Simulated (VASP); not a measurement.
These are PBE GGA, VASP's PBE PAW potentials (set 64) (plane waves; VASP) values and carry that method's errors.

A VASP calculation is set up with these files.

**INCAR**
```
! general
SYSTEM   = SrTe
PREC     = Accurate
ENCUT    = 400
LREAL    = .FALSE.   ! projection in real space or not
LASPH    = .TRUE.   ! aspherical one-centre terms

! electronic loop
EDIFF    = 1E-8   ! SCF stop (eV)
NELM     = 100
ALGO     = Normal
LMAXMIX  = 4

! smearing
ISMEAR   = 0
SIGMA    = 0.01

! functional
GGA      = PE   ! PBE

! output
LWAVE    = .FALSE.
LCHARG   = .FALSE.

! other
LEPSILON = .TRUE.
```

**POSCAR**
```
SrTe
1
    0.0000000000     3.3617915910     3.3617915910
    3.3617915910     0.0000000000     3.3617915910
    3.3617915910     3.3617915910     0.0000000000
Sr Te
1 1
Direct
  0.0000000000   0.0000000000   0.0000000000
  0.5000000000   0.5000000000   0.5000000000
```

KPOINTS:
```
Automatic mesh
0
Gamma
7 7 7
0 0 0
```

POTCAR, in this order: Sr_sv Te (PBE.64 set). Program: vasp_std.

The resulting files:

File OSZICAR:
```
...
RMM:   7    -0.799604640894E+00   -0.14454E-04   -0.29541E-04  1053   0.201E-02
RMM:   8    -0.799608519876E+00   -0.38790E-05   -0.12237E-04  1039   0.104E-02
RMM:   9    -0.799609617738E+00   -0.10979E-05    0.46055E-06  1015   0.572E-03
RMM:  10    -0.799609931030E+00   -0.31329E-06   -0.67629E-05   987   0.299E-03
RMM:  11    -0.799610026386E+00   -0.95357E-07   -0.79623E-07   919   0.180E-03
RMM:  12    -0.799610046686E+00   -0.20300E-07   -0.20559E-05   830   0.103E-03
RMM:  13    -0.799610061843E+00   -0.15157E-07   -0.27202E-06   758   0.691E-04
RMM:  14    -0.799610063126E+00   -0.12836E-08   -0.61200E-06   710   0.436E-04
RMM:  15    -0.799610066751E+00   -0.36253E-08   -0.18532E-06   666   0.327E-04
RMM:  16    -0.799610065779E+00    0.97264E-09   -0.14790E-06   646   0.249E-04
RMM:  17    -0.799610067518E+00   -0.17387E-08   -0.10774E-06   627   0.215E-04
RMM:  18    -0.799610067645E+00   -0.12738E-09   -0.16277E-07   601   0.193E-04
RMM:  19    -0.799610069085E+00   -0.14403E-08   -0.58541E-07   590   0.183E-04
RMM:  20    -0.799610063969E+00    0.51159E-08    0.15601E-07   574   0.176E-04
RMM:  21    -0.799610065228E+00   -0.12583E-08   -0.60607E-07   558   0.173E-04
RMM:  22    -0.799610061324E+00    0.39036E-08    0.23318E-07   549   0.171E-04
 Linear response to external field, progress :
  Direction:   1
       N       E                     dE             d eps       ncg     rms          rms(c)
RMM:   1    -0.108293602983E+01   -0.10829E+01   -0.35621E+00  2144   0.456E+00
RMM:   2    -0.114454772112E+01   -0.61612E-01   -0.18623E-01  2065   0.126E+00    0.319E+00
RMM:   3    -0.108197031021E+01    0.62577E-01   -0.13998E-01  1774   0.176E+00    0.171E+00
RMM:   4    -0.114672499481E+01   -0.64755E-01   -0.14092E-01  1785   0.188E+00    0.296E-01
RMM:   5    -0.119222397314E+01   -0.45499E-01   -0.17504E-02  2007   0.677E-01    0.884E-02
RMM:   6    -0.119243551106E+01   -0.21154E-03   -0.47746E-03  2192   0.248E-01    0.876E-02
RMM:   7    -0.119338981587E+01   -0.95430E-03   -0.15469E-03  2252   0.956E-02    0.764E-02
RMM:   8    -0.119396042360E+01   -0.57061E-03   -0.98080E-04  2261   0.466E-02    0.518E-02
RMM:   9    -0.119426149689E+01   -0.30107E-03   -0.37779E-04  2078   0.337E-02    0.139E-02
RMM:  10    -0.119430016623E+01   -0.38669E-04   -0.21495E-04  2313   0.144E-02    0.720E-03
RMM:  11    -0.119433042675E+01   -0.30261E-04   -0.14954E-04  2331   0.756E-03    0.200E-03
RMM:  12    -0.119432658728E+01    0.38395E-05   -0.69168E-05  2306   0.436E-03    0.512E-03
RMM:  13    -0.119432907109E+01   -0.24838E-05   -0.55000E-05  2130   0.306E-03    0.113E-03
RMM:  14    -0.119433996704E+01   -0.10896E-04   -0.15861E-05  2345   0.148E-03    0.959E-04
RMM:  15    -0.119434061138E+01   -0.64433E-06   -0.25805E-05  2223   0.948E-04    0.200E-04
RMM:  16    -0.119434016162E+01    0.44975E-06   -0.48152E-06  2186   0.558E-04    0.200E-04
RMM:  17    -0.119433983268E+01    0.32894E-06   -0.10800E-05  2020   0.352E-04    0.866E-05
RMM:  18    -0.119433970852E+01    0.12417E-06   -0.12898E-06  1817   0.263E-04    0.361E-05
RMM:  19    -0.119433950145E+01    0.20707E-06   -0.40370E-06  1532   0.207E-04    0.105E-05
RMM:  20    -0.119433950932E+01   -0.78728E-08   -0.19838E-07  1388   0.179E-04    0.203E-05
RMM:  21    -0.119433946620E+01    0.43120E-07   -0.14122E-06  1317   0.166E-04    0.100E-05
RMM:  22    -0.119433941169E+01    0.54505E-07    0.13499E-07  1263   0.159E-04    0.918E-06
 Linear response to external field, progress :
  Direction:   2
       N       E                     dE             d eps       ncg     rms          rms(c)
RMM:   1    -0.108268942859E+01   -0.10827E+01   -0.35597E+00  2152   0.456E+00
RMM:   2    -0.114459079073E+01   -0.61901E-01   -0.18642E-01  2065   0.126E+00    0.319E+00
RMM:   3    -0.108196708323E+01    0.62624E-01   -0.13959E-01  1779   0.176E+00    0.171E+00
RMM:   4    -0.114672744392E+01   -0.64760E-01   -0.14049E-01  1784   0.188E+00    0.296E-01
RMM:   5    -0.119215814492E+01   -0.45431E-01   -0.17491E-02  2013   0.676E-01    0.884E-02
RMM:   6    -0.119238854173E+01   -0.23040E-03   -0.48391E-03  2196   0.249E-01    0.876E-02
RMM:   7    -0.119336704410E+01   -0.97850E-03   -0.15227E-03  2255   0.959E-02    0.761E-02
RMM:   8    -0.119397207043E+01   -0.60503E-03   -0.73379E-04  2259   0.468E-02    0.495E-02
RMM:   9    -0.119425784122E+01   -0.28577E-03   -0.27149E-04  2085   0.330E-02    0.131E-02
RMM:  10    -0.119430204530E+01   -0.44204E-04   -0.19865E-04  2331   0.143E-02    0.683E-03
RMM:  11    -0.119432857908E+01   -0.26534E-04   -0.76732E-05  2341   0.756E-03    0.208E-03
RMM:  12    -0.119432414070E+01    0.44384E-05   -0.69953E-05  2335   0.410E-03    0.445E-03
RMM:  13    -0.119432896960E+01   -0.48289E-05   -0.21546E-05  2162   0.287E-03    0.974E-04
RMM:  14    -0.119433818534E+01   -0.92157E-05   -0.18501E-05  2353   0.142E-03    0.772E-04
RMM:  15    -0.119433851612E+01   -0.33079E-06   -0.10266E-05  2223   0.920E-04    0.843E-05
RMM:  16    -0.119433837733E+01    0.13879E-06   -0.74897E-06  2164   0.550E-04    0.151E-04
RMM:  17    -0.119433806378E+01    0.31355E-06   -0.33560E-06  1875   0.349E-04    0.556E-05
RMM:  18    -0.119433796635E+01    0.97434E-07   -0.27144E-06  1726   0.266E-04    0.186E-05
RMM:  19    -0.119433785651E+01    0.10984E-06   -0.66529E-07  1477   0.212E-04    0.904E-06
 Linear response to external field, progress :
  Direction:   3
       N       E                     dE             d eps       ncg     rms          rms(c)
RMM:   1    -0.108250201628E+01   -0.10825E+01   -0.35578E+00  2144   0.457E+00
RMM:   2    -0.114460897963E+01   -0.62107E-01   -0.18681E-01  2066   0.127E+00    0.319E+00
RMM:   3    -0.108202750003E+01    0.62581E-01   -0.14011E-01  1780   0.176E+00    0.171E+00
RMM:   4    -0.114668427760E+01   -0.64657E-01   -0.14023E-01  1785   0.188E+00    0.296E-01
RMM:   5    -0.119225188224E+01   -0.45568E-01   -0.17329E-02  2005   0.677E-01    0.888E-02
RMM:   6    -0.119241129504E+01   -0.15941E-03   -0.52748E-03  2198   0.250E-01    0.873E-02
RMM:   7    -0.119335803090E+01   -0.94674E-03   -0.10553E-03  2258   0.960E-02    0.771E-02
RMM:   8    -0.119394520655E+01   -0.58718E-03   -0.10455E-03  2265   0.467E-02    0.513E-02
RMM:   9    -0.119424523356E+01   -0.30003E-03   -0.32309E-04  2082   0.336E-02    0.133E-02
RMM:  10    -0.119430982337E+01   -0.64590E-04   -0.28682E-04  2320   0.144E-02    0.837E-03
RMM:  11    -0.119432994725E+01   -0.20124E-04   -0.11032E-04  2286   0.810E-03    0.253E-03
RMM:  12    -0.119432134555E+01    0.86017E-05   -0.82747E-05  2321   0.407E-03    0.291E-03
RMM:  13    -0.119433485269E+01   -0.13507E-04   -0.43099E-05  2303   0.249E-03    0.471E-04
RMM:  14    -0.119433581795E+01   -0.96526E-06   -0.20956E-05  2331   0.136E-03    0.342E-04
RMM:  15    -0.119433922502E+01   -0.34071E-05   -0.19943E-05  2236   0.846E-04    0.173E-04
RMM:  16    -0.119433789629E+01    0.13287E-05   -0.67366E-06  2151   0.540E-04    0.472E-05
RMM:  17    -0.119433821163E+01   -0.31534E-06   -0.80238E-06  1922   0.356E-04    0.509E-05
RMM:  18    -0.119433817084E+01    0.40788E-07   -0.24621E-06  1693   0.266E-04    0.500E-05
RMM:  19    -0.119433818863E+01   -0.17785E-07   -0.29111E-06  1523   0.215E-04    0.729E-05
RMM:  20    -0.119433810520E+01    0.83424E-07   -0.62383E-07  1421   0.190E-04    0.542E-05
RMM:  21    -0.119433803856E+01    0.66636E-07   -0.12361E-06  1333   0.175E-04    0.364E-05
RMM:  22    -0.119433807631E+01   -0.37742E-07   -0.17699E-08  1266   0.167E-04    0.339E-05
RMM:  23    -0.119433808578E+01   -0.94779E-08   -0.55786E-07  1213   0.162E-04    0.329E-05
RMM:  24    -0.119433808723E+01   -0.14459E-08    0.20536E-07  1164   0.160E-04    0.310E-05
```

**OUTCAR**
```
------------------------ aborting loop because EDIFF is reached ----------------------------------------

 HEAD OF MICROSCOPIC STATIC DIELECTRIC TENSOR (INDEPENDENT PARTICLE, excluding Hartree and local field effects)
 ------------------------------------------------------
           6.495868    -0.000000    -0.000000
          -0.000000     6.495868     0.000000
          -0.000000     0.000000     6.495868
 ------------------------------------------------------

 MACROSCOPIC STATIC DIELECTRIC TENSOR (including local field effects in DFT)
 ------------------------------------------------------
           5.994955    -0.000000    -0.000000
          -0.000000     5.994955     0.000000
          -0.000000     0.000000     5.994955
 ------------------------------------------------------

 PIEZOELECTRIC TENSOR (including local field effects)  for field in x, y, z        (e  Angst)
          XX          YY          ZZ          XY          YZ          ZX
  --------------------------------------------------------------------------------
  x     0.00000     0.00000     0.00000     0.00000     0.00000     0.00000
  y     0.00000     0.00000     0.00000     0.00000     0.00000     0.00000
  z     0.00000     0.00000     0.00000     0.00000     0.00000     0.00000

 PIEZOELECTRIC TENSOR (including local field effects)  for field in x, y, z        (C/m^2)
          XX          YY          ZZ          XY          YZ          ZX
  --------------------------------------------------------------------------------
  x     0.00000     0.00000     0.00000     0.00000     0.00000     0.00000
  y     0.00000     0.00000     0.00000     0.00000     0.00000     0.00000
  z     0.00000     0.00000     0.00000     0.00000     0.00000     0.00000

 BORN EFFECTIVE CHARGES (including local field effects) (in |e|, cummulative output)
 ---------------------------------------------------------------------------------
 ion    1
    1     2.43161     0.00000     0.00000
    2     0.00000     2.43161     0.00000
    3     0.00000     0.00000     2.43161
 ion    2
    1    -2.43161     0.00000     0.00000
    2     0.00000    -2.43161     0.00000
    3     0.00000     0.00000    -2.43161
```
(Selected blocks of OUTCAR.)

File OUTCAR:
```
 val. band max:        2.6528984435   @ k =   0.0000   0.0000   0.0000

 cond. band min:       4.4704607511   @ k =   0.4286   0.4286   0.0000


 Fermi energy:         2.7710324730

 k-point     1 :       0.0000    0.0000    0.0000
  band No.  band energies     occupation
      1     -32.1014      2.00000
      2     -14.0837      2.00000
      3     -14.0837      2.00000
      4     -14.0837      2.00000
      5      -7.2404      2.00000
      6       2.6529      2.00000
      7       2.6529      2.00000
      8       2.6529      2.00000
      9       5.3810      0.00000
     10       5.9479      0.00000
     11       5.9479      0.00000
     12       5.9479      0.00000

 k-point     2 :       0.1429    0.0000    0.0000
  band No.  band energies     occupation
      1     -32.1007      2.00000
      2     -14.1051      2.00000
      3     -14.0847      2.00000
      4     -14.0847      2.00000
      5      -7.1386      2.00000
      6       1.8509      2.00000
      7       2.3860      2.00000
      8       2.3860      2.00000
      9       5.7668      0.00000
     10       6.2065      0.00000
     11       6.2065      0.00000
     12       6.5257      0.00000

 k-point     3 :       0.2857    0.0000    0.0000
  band No.  band energies     occupation
      1     -32.0992      2.00000
      2     -14.1521      2.00000
      3     -14.0869      2.00000
      4     -14.0869      2.00000
      5      -6.8964      2.00000
      6       0.7055      2.00000
      7       1.9269      2.00000
      8       1.9269      2.00000
      9       5.9348      0.00000
     10       6.8551      0.00000
     11       6.8551      0.00000
     12       7.9908      0.00000

 k-point     4 :       0.4286    0.0000    0.0000
  band No.  band energies     occupation
      1     -32.0979      2.00000
      2     -14.1889      2.00000
      3     -14.0887      2.00000
      4     -14.0887      2.00000
      5      -6.6851      2.00000
      6       0.0031      2.00000
...
```

The dielectric response may not be converged in the k-mesh; for small gaps it tends to come out too large. Unless said otherwise, spin-orbit coupling is left out, though it shifts the bands of the heavy elements here.

The compound is SrTe in the rock salt structure. It was relaxed first.
